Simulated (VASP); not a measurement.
# TiRh3 (Pm-3m) in VASP: further runs, part 2 of 2

VASP 6.6.1.

## Step 4: Single point, PBEsol

This run uses another cell than the first one, of 13.86 Å³/atom.

Contents of INCAR:

```
PREC = Accurate
ENCUT = 520
EDIFF = 1E-6
ISMEAR = -1
SIGMA = 0.1
LREAL = False
LASPH = True
NELM = 100
ALGO = Normal
ISIF = 2
LWAVE = False
LCHARG = True
GGA = PS
LELF = True
LVHAR = True
NBANDS = 36
```

Contents of KPOINTS:

```
Automatic mesh
0
Gamma
  11 11 11
```

Contents of POSCAR:

```
TiRh3
1.0
    3.8131548534      0.0000000000      0.0000000000
    0.0000000000      3.8131548534      0.0000000000
    0.0000000000      0.0000000000      3.8131548534
Ti Rh
1 3
Direct
    0.0000000000      0.0000000000      0.0000000000
    0.0000000000      0.5000000000      0.5000000000
    0.5000000000      0.0000000000      0.5000000000
    0.5000000000      0.5000000000      0.0000000000
```

Potentials or basis: VASP PAW PBE potentials, release 64 (Ti_sv, Rh_pv).

Command:

```sh
cat potpaw_PBE.64/Ti_sv/POTCAR potpaw_PBE.64/Rh_pv/POTCAR > POTCAR
mpirun -np 1 vasp_std > vasp.out
```

OUTCAR:

```text
PREC = Accurate
   ENCUT = 520
   EDIFF = 1E-6
   ISMEAR = -1
   LREAL = False
   LASPH = True
   NELM = 100
   ISIF = 2
   GGA = PS

 ion  position               nearest neighbor table
   1  0.000  0.000  0.000-   2 2.70   3 2.70   4 2.70   2 2.70   3 2.70   2 2.70   4 2.70   2 2.70
                             3 2.70   4 2.70   3 2.70   4 2.70
   2  0.000  0.500  0.500-   1 2.70   3 2.70   4 2.70   1 2.70   4 2.70   1 2.70   3 2.70   1 2.70
                             3 2.70   4 2.70   4 2.70   3 2.70
   3  0.500  0.000  0.500-   1 2.70   2 2.70   4 2.70   1 2.70   4 2.70   2 2.70   4 2.70   4 2.70
                             1 2.70   2 2.70   1 2.70   2 2.70
   4  0.500  0.500  0.000-   1 2.70   2 2.70   3 2.70   2 2.70   3 2.70   1 2.70   3 2.70   3 2.70
                             1 2.70   2 2.70   2 2.70   1 2.70

  LATTYP: Found a simple cubic cell.
 ALAT       =     3.8131548534

  Lattice vectors:

 A1 = (   3.8131548534,   0.0000000000,   0.0000000000)
 A2 = (   0.0000000000,   3.8131548534,   0.0000000000)
 A3 = (   0.0000000000,   0.0000000000,   3.8131548534)

Analysis of symmetry for initial positions (statically):
=====================================================================
 Subroutine PRICEL returns:
 Original cell was already a primitive cell.
[... 177 lines left out ...]
 fundamental gap:      0.0427764660
 Fermi energy:        11.2106866909

 k-point     1 :       0.0000    0.0000    0.0000
  band No.  band energies     occupation
      1     -45.5108      2.00000
      2     -35.3090      2.00000
      3     -35.3090      2.00000
      4     -35.3090      2.00000
      5     -35.0128      2.00000
      6     -35.0128      2.00000
[... 925 lines left out ...]
     35      14.3069      0.00000
     36      17.7903      0.00000

 [... further k-points ...]

------------------------ aborting loop because EDIFF is reached ----------------------------------------

  FORCE on cell =-STRESS in cart. coord.  units (eV):
  Direction    XX          YY          ZZ          XY          YZ          ZX
  --------------------------------------------------------------------------------------
  -------------------------------------------------------------------------------------
  Total       -0.8579780     -0.8579780     -0.8579780      0.0000000     -0.0000000      0.0000000
  in kB      -24.7932482    -24.7932482    -24.7932482      0.0000000     -0.0000000      0.0000000
  external PRESSURE =     -24.7932482 kB  Pullay stress =       0.0000000 kB

 VOLUME and BASIS-vectors are now :
 -----------------------------------------------------------------------------
  energy-cutoff  :      520.00
  volume of cell :       55.44
      direct lattice vectors                 reciprocal lattice vectors
     3.813154853  0.000000000  0.000000000     0.262250037  0.000000000  0.000000000
     0.000000000  3.813154853  0.000000000     0.000000000  0.262250037  0.000000000
     0.000000000  0.000000000  3.813154853     0.000000000  0.000000000  0.262250037

 POSITION                                       TOTAL-FORCE (eV/Angst)
 -----------------------------------------------------------------------------------
      0.00000      0.00000      0.00000         0.000000      0.000000      0.000000
      0.00000      1.90658      1.90658         0.000000      0.000000      0.000000
      1.90658      0.00000      1.90658         0.000000      0.000000      0.000000
      1.90658      1.90658      0.00000         0.000000      0.000000      0.000000
 -----------------------------------------------------------------------------------
    total drift:                                0.000000      0.000000      0.000000

  FREE ENERGIE OF THE ION-ELECTRON SYSTEM (eV)
  ---------------------------------------------------
  free  energy   TOTEN  =       -35.3627926491 eV

  energy  without entropy=      -35.2468817957  energy(sigma->0) =      -35.30483722
```

OSZICAR:

```text
N       E                     dE             d eps       ncg     rms          rms(c)
DAV:   1     0.749351208877E+03    0.74935E+03   -0.33039E+04  4032   0.190E+03
DAV:   2     0.384482808564E+01   -0.74551E+03   -0.72830E+03  4132   0.586E+02
DAV:   3    -0.372900206956E+02   -0.41135E+02   -0.39098E+02  5288   0.137E+02
DAV:   4    -0.388403222425E+02   -0.15503E+01   -0.15387E+01  5116   0.228E+01
DAV:   5    -0.388705780159E+02   -0.30256E-01   -0.30243E-01  4804   0.319E+00    0.202E+01
DAV:   6    -0.358095708689E+02    0.30610E+01   -0.10964E+01  5096   0.270E+01    0.809E+00
DAV:   7    -0.361708801146E+02   -0.36131E+00   -0.81131E+00  4872   0.195E+01    0.690E+00
DAV:   8    -0.353637359159E+02    0.80714E+00   -0.17993E+00  5596   0.940E+00    0.179E+00
DAV:   9    -0.353810495077E+02   -0.17314E-01   -0.17738E-01  5452   0.226E+00    0.136E+00
DAV:  10    -0.353635246816E+02    0.17525E-01   -0.93302E-02  4932   0.209E+00    0.181E-01
DAV:  11    -0.353628738187E+02    0.65086E-03   -0.40729E-03  4892   0.482E-01    0.922E-02
DAV:  12    -0.353627892287E+02    0.84590E-04   -0.31331E-04  5148   0.121E-01    0.171E-02
DAV:  13    -0.353627918143E+02   -0.25856E-05   -0.24861E-05  4492   0.328E-02    0.126E-02
DAV:  14    -0.353627926491E+02   -0.83487E-06   -0.30573E-06  3948   0.105E-02
   1 F= -.35362793E+02 E0= -.35304837E+02  d E =-.115911E+00
```

stdout:

```text
POSCAR found type information on POSCAR TiRh
 POSCAR found :  2 types and       4 ions
 scaLAPACK will be used
 -----------------------------------------------------------------------------
|                                                                             |
|                                                                             |
|     You enforced a specific xc type in the INCAR file but a different       |
|     I HOPE YOU KNOW WHAT YOU ARE DOING!                                     |
|                                                                             |
 -----------------------------------------------------------------------------

 LDA part: xc-table for (Slater+PW92), standard interpolation
 POSCAR, INCAR and KPOINTS ok, starting setup
 FFT: planning ... GRIDC
 FFT: planning ... GRID_SOFT
 FFT: planning ... GRID
 WAVECAR not read
 entering main loop
```

Run time: 83 s. Hardware: 1 thread of Intel Xeon Platinum 8375C at 2.90GHz (Ice Lake), shared host; peak memory 0.22 GiB.

Results:

* Free energy: -35.3628 eV
* Pressure: -2.5 GPa
* Band gap on the k mesh: zero (an odd number of electrons rules out a gap without spin polarisation)

Levels at points of the mesh, in eV from the Fermi level:
| k point | band 26 | band 27 | band 28 | band 29 | band 30 | band 31 | band 32 | band 33 |
| --- | --- | --- | --- | --- | --- | --- | --- | --- |
| (0.00, 0.00, 0.00) | 0.82 | 1.30 | 1.30 | 1.30 | 2.68 | 2.68 | 3.34 | 3.34 |

Caveat: the PAW data sets were made with another functional, which shifts forces and pressure a little.

## Step 5: The runs side by side

| cell | gap on the mesh (eV) | pressure (GPa) |
| --- | --- | --- |
| a = 3.788 Å, 4 atoms | none | 2.7 |
| a = 3.801 Å, 4 atoms | none | 0.0 |
| a = 3.813 Å, 4 atoms | none | -2.5 |

Alike in all rows: task single point; level PBEsol; potentials or basis VASP PAW PBE potentials, release 64 (Ti_sv, Rh_pv); no spin polarisation; k mesh 11 × 11 × 11; cutoff (eV) 520; smearing fermi-dirac 0.1 eV.

Caveats: the PAW data sets were made with another functional, which shifts forces and pressure a little.

Total energies depend on the potentials used, so only differences within one code and one set of settings carry meaning.

The gap in the log of VASP goes by the Fermi energy; the results here count the filled bands.